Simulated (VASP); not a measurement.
All values below come from PBE GGA with D3 dispersion (Becke-Johnson damping), VASP's PBE PAW potentials (set 64) (plane waves; VASP).

VASP input:

File POSCAR:
```
HfS2 monolayer
1
    3.6160923954     0.0000000000     0.0000000000
   -1.8080461977     3.1316276771     0.0000000000
    0.0000000000     0.0000000000    19.0708521307
S Hf
2 1
Direct
  0.6666670000   0.3333330000   0.4238775655
  0.3333330000   0.6666670000   0.5761224345
  1.0000000000   1.0000000000   0.5000000000
```

KPOINTS_OPT:
```
k-points along high-symmetry lines
15
Line-mode
Reciprocal
  0.000000   0.000000   0.000000 ! GAMMA
  0.500000   0.000000   0.000000 ! M

  0.500000   0.000000   0.000000 ! M
  0.333333   0.333333   0.000000 ! K

  0.333333   0.333333   0.000000 ! K
  0.000000   0.000000   0.000000 ! GAMMA
```

INCAR:
```
SYSTEM = HfS2 monolayer
PREC = Accurate
ENCUT = 400
EDIFF = 1E-6
NELM = 100
ALGO = Normal
LREAL = .FALSE.
LASPH = .TRUE.
ISMEAR = 0
SIGMA = 0.05
GGA = PE
IVDW = 12
LMAXMIX = 6
LWAVE = .FALSE.
LCHARG = .FALSE.
LDIPOL = .TRUE.
IDIPOL = 3
DIPOL = 0.5 0.5 0.5
LVHAR = .TRUE.
LORBIT = 11
ISIF = 2
ISYM = 0
EFIELD = 0.2
```

**KPOINTS**
```
Automatic mesh
0
Gamma
12 12 1
0 0 0
```

POTCAR, in this order: S Hf_pv (PBE.64 set). Program: vasp_std.

The run wrote:

File OSZICAR:
```
       N       E                     dE             d eps       ncg     rms          rms(c)
DAV:   1     0.959776913733E+02    0.95978E+02   -0.90029E+03  2812   0.904E+02
DAV:   2    -0.136964199485E+02   -0.10967E+03   -0.10750E+03  2856   0.187E+02
DAV:   3    -0.245916605469E+02   -0.10895E+02   -0.10866E+02  3060   0.593E+01
DAV:   4    -0.247802639837E+02   -0.18860E+00   -0.18827E+00  3200   0.926E+00
DAV:   5    -0.247861470209E+02   -0.58830E-02   -0.58812E-02  3069   0.151E+00    0.499E+01
DAV:   6    -0.230370851272E+02    0.17491E+01   -0.56885E+00  2990   0.122E+01    0.373E+01
DAV:   7    -0.230678004441E+02   -0.30715E-01   -0.26701E+00  3046   0.102E+01    0.814E+00
DAV:   8    -0.229251850672E+02    0.14262E+00   -0.71833E-01  2745   0.530E+00    0.250E+00
DAV:   9    -0.229246599782E+02    0.52509E-03   -0.65561E-02  3341   0.166E+00    0.920E-01
DAV:  10    -0.229240838840E+02    0.57609E-03   -0.66388E-03  3479   0.494E-01    0.344E-01
DAV:  11    -0.229237497423E+02    0.33414E-03   -0.11550E-03  2990   0.217E-01    0.136E-01
DAV:  12    -0.229237144903E+02    0.35252E-04   -0.11199E-04  3207   0.648E-02    0.814E-02
DAV:  13    -0.229237369066E+02   -0.22416E-04   -0.98349E-05  3067   0.417E-02    0.519E-02
DAV:  14    -0.229238804443E+02   -0.14354E-03   -0.73338E-05  2878   0.383E-02    0.231E-02
DAV:  15    -0.229239979707E+02   -0.11753E-03   -0.13586E-05  3081   0.183E-02    0.183E-02
DAV:  16    -0.229240986590E+02   -0.10069E-03   -0.29619E-05  2808   0.203E-02    0.113E-02
DAV:  17    -0.229241100978E+02   -0.11439E-04   -0.80448E-07  2664   0.483E-03    0.134E-02
DAV:  18    -0.229241395468E+02   -0.29449E-04   -0.12090E-06  2405   0.531E-03    0.306E-03
DAV:  19    -0.229241472146E+02   -0.76678E-05   -0.15204E-06  2468   0.421E-03    0.504E-03
DAV:  20    -0.229241561216E+02   -0.89070E-05   -0.16389E-07  2244   0.183E-03    0.232E-03
DAV:  21    -0.229241733297E+02   -0.17208E-04   -0.93338E-07  2111   0.301E-03    0.159E-03
DAV:  22    -0.229241750800E+02   -0.17503E-05   -0.38380E-08  2237   0.930E-04    0.151E-03
DAV:  23    -0.229241794043E+02   -0.43243E-05   -0.20238E-07  2307   0.137E-03    0.723E-04
DAV:  24    -0.229241804401E+02   -0.10358E-05   -0.30327E-08  2342   0.583E-04    0.469E-04
DAV:  25    -0.229241810476E+02   -0.60753E-06   -0.19704E-08  1845   0.478E-04
   1 F= -.23612040E+02 E0= -.23612040E+02  d E =-.439988E-17
       N       E                     dE             ncg
```

### OUTCAR
```
------------------------ aborting loop because EDIFF is reached ----------------------------------------
 Edisp (eV)   -0.68786
  FORCE on cell =-STRESS in cart. coord.  units (eV):
  Direction    XX          YY          ZZ          XY          YZ          ZX
  --------------------------------------------------------------------------------------
  Total      -0.12854    -0.12855    -0.05626    -0.00001    -0.00002     0.00004
  in kB      -0.95360    -0.95367    -0.41740    -0.00009    -0.00017     0.00030
  external pressure =       -0.77 kB  Pullay stress =        0.00 kB
  volume of cell :      215.96
      direct lattice vectors                 reciprocal lattice vectors
     3.616092395  0.000000000  0.000000000     0.276541606  0.159661381  0.000000000
    -1.808046198  3.131627677  0.000000000     0.000000000  0.319322762  0.000000000
     0.000000000  0.000000000 19.070852131     0.000000000  0.000000000  0.052436042
  FREE ENERGIE OF THE ION-ELECTRON SYSTEM (eV)
  ---------------------------------------------------
  free  energy   TOTEN  =       -23.6120401511 eV

  energy  without entropy=      -23.6120401511  energy(sigma->0) =      -23.61204015

 total charge

# of ion       s       p       d       tot
------------------------------------------
    1        1.342   2.427   0.000   3.769
    2        1.341   2.433   0.000   3.774
    3        0.312   6.529   1.436   8.277
--------------------------------------------------
tot          2.995  11.389   1.436  15.820
```
(Selected blocks of OUTCAR.)

The cell holds a wide vacuum, so values per volume refer to the whole cell. The sign of EFIELD follows VASP, where electrons move along the field's direction.

The cell is a sheet with vacuum, built from a generated structure.
